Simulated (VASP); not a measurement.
The system is C3OH6, in a box.

```
C O H
1.0
    14.73578    0.00000    0.00000
     0.00000   15.23578    0.00000
     0.00000    0.00000   15.73578
C O H
3 1 6
Direct
  0.49325 0.44301 0.54510
  0.52528 0.49852 0.46968
  0.48505 0.58942 0.47028
  0.52626 0.65659 0.45325
  0.51971 0.37576 0.54100
  0.41869 0.43911 0.54666
  0.51598 0.47143 0.60571
  0.59956 0.50450 0.46627
  0.50263 0.46757 0.40971
  0.41127 0.59242 0.48820
```

Base run:

```yaml
Program: VASP 6.6.1
Functional: PBEsol
Potentials_or_basis: VASP PAW PBE potentials, release 64 (C, O, H)
Cutoff: 400 eV
k_mesh: 1 × 1 × 1
Occupations: gaussian, width 0.01 eV
Spin: no spin polarisation
```

Its results: gap between the frontier levels 3.69 eV; largest force 0.321 eV/Å.

**Question.** The run is repeated on the same cell with these changes: functional from PBEsol to RPBE. What comes out?

**Answer.** Gap between the frontier levels 3.79 eV; largest force 0.386 eV/Å.

Caveats: the standard files for N, O and F lose accuracy on very short bonds; the PAW data sets were made with another functional, which shifts forces and pressure a little.

Wall time of the runs with 10 atoms in the input: RPBE single point, 42 s; PBEsol single point, 57 s. They ran on 4 MPI ranks of Intel Xeon 6975P-C (Granite Rapids). Launch command: `mpirun -np 4 vasp_gam > vasp.out`. The times give a sense of scale, and aren't a controlled comparison. The hosts were shared with other jobs, which can slow a run.
